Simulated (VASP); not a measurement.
Output of a VASP run:

OSZICAR:
```
       N       E                     dE             d eps       ncg     rms          rms(c)
DAV:   1     0.420913044716E+02    0.42091E+02   -0.58876E+03   600   0.126E+03
DAV:   2    -0.600348952512E+01   -0.48095E+02   -0.45433E+02   742   0.208E+02
DAV:   3    -0.123135698895E+02   -0.63101E+01   -0.62924E+01  1044   0.590E+01
DAV:   4    -0.126330317684E+02   -0.31946E+00   -0.31913E+00   896   0.141E+01
DAV:   5    -0.126394363175E+02   -0.64045E-02   -0.64039E-02   948   0.199E+00    0.348E+00
DAV:   6    -0.123529523637E+02    0.28648E+00   -0.63057E-01   658   0.353E+00    0.250E+00
DAV:   7    -0.123304899734E+02    0.22462E-01   -0.16504E-01   882   0.201E+00    0.144E+00
DAV:   8    -0.123353037401E+02   -0.48138E-02   -0.27963E-02   820   0.123E+00    0.462E-01
DAV:   9    -0.123347643198E+02    0.53942E-03   -0.20518E-03   826   0.264E-01    0.217E-01
DAV:  10    -0.123350946941E+02   -0.33037E-03   -0.78261E-04   680   0.184E-01    0.103E-01
DAV:  11    -0.123350911943E+02    0.34998E-05   -0.43651E-05   854   0.578E-02    0.340E-02
DAV:  12    -0.123350933062E+02   -0.21119E-05   -0.49525E-06   684   0.186E-02    0.469E-03
DAV:  13    -0.123350930707E+02    0.23547E-06   -0.14007E-06   898   0.870E-03    0.600E-03
DAV:  14    -0.123350929097E+02    0.16100E-06   -0.16012E-07   588   0.378E-03    0.114E-03
DAV:  15    -0.123350929359E+02   -0.26214E-07   -0.40099E-08   392   0.181E-03
   1 F= -.12335093E+02 E0= -.12335093E+02  d E =-.283757E-12
```

OUTCAR:
```
------------------------ aborting loop because EDIFF is reached ----------------------------------------
  FORCE on cell =-STRESS in cart. coord.  units (eV):
  Direction    XX          YY          ZZ          XY          YZ          ZX
  --------------------------------------------------------------------------------------
  Total       -1.1230819     -1.1230819     -0.3960404      0.0000000     -0.0000000     -0.0000000
  in kB      -36.8083616    -36.8083616    -12.9799970      0.0000000     -0.0000000     -0.0000000
  external PRESSURE =     -28.8655734 kB  Pullay stress =       0.0000000 kB
  volume of cell :       48.88
      direct lattice vectors                 reciprocal lattice vectors
     0.000000000  2.940308874  2.827220071    -0.170050162  0.170050162  0.176852168
     2.940308874  0.000000000  2.827220071     0.170050162 -0.170050162  0.176852168
     2.940308874  2.940308874  0.000000000     0.170050162  0.170050162 -0.176852168
 POSITION                                       TOTAL-FORCE (eV/Angst)
 -----------------------------------------------------------------------------------
      1.47015      1.47015      1.41361         0.000000      0.000000      0.000000
      4.41046      4.41046      4.24083        -0.000000     -0.000000     -0.000000
      0.00000      0.00000      0.00000         0.000000     -0.000000      0.000000
 -----------------------------------------------------------------------------------
    total drift:                                0.000000      0.000000      0.000000
  FREE ENERGIE OF THE ION-ELECTRON SYSTEM (eV)
  ---------------------------------------------------
  free  energy   TOTEN  =       -12.3350929359 eV

  energy  without entropy=      -12.3350929359  energy(sigma->0) =      -12.33509294
```
(Selected blocks of OUTCAR.)

File POSCAR:
```
Li2S
1
    0.0000000000     2.9403088737     2.8272200709
    2.9403088737     0.0000000000     2.8272200709
    2.9403088737     2.9403088737     0.0000000000
Li S
2 1
Direct
  0.2500000000   0.2500000000   0.2500000000
  0.7500000000   0.7500000000   0.7500000000
  0.0000000000   0.0000000000   0.0000000000
```

Q: Write an INCAR and KPOINTS that could have produced this output.

A: One answer among several that fit: the input of the run itself, PBEsol GGA, plane waves, VASP's PBE PAW potentials (set 64).

### KPOINTS
```
Automatic mesh
0
Gamma
6 6 6
0 0 0
```

INCAR:
```
SYSTEM=Li2S
PREC=Accurate; ENCUT=600; LREAL=.FALSE.
LASPH=.TRUE.
EDIFF=1E-7; NELM=100; ALGO=Normal
ISMEAR=0; SIGMA=0.05
GGA=PS
ISIF=2
LWAVE=.FALSE.; LCHARG=.FALSE.
```

POTCAR, in this order: Li_sv S (PBE.64 set). Program: vasp_std.

The compound is Li2S in the antifluorite structure. This cell was strained or had an atom moved on purpose.
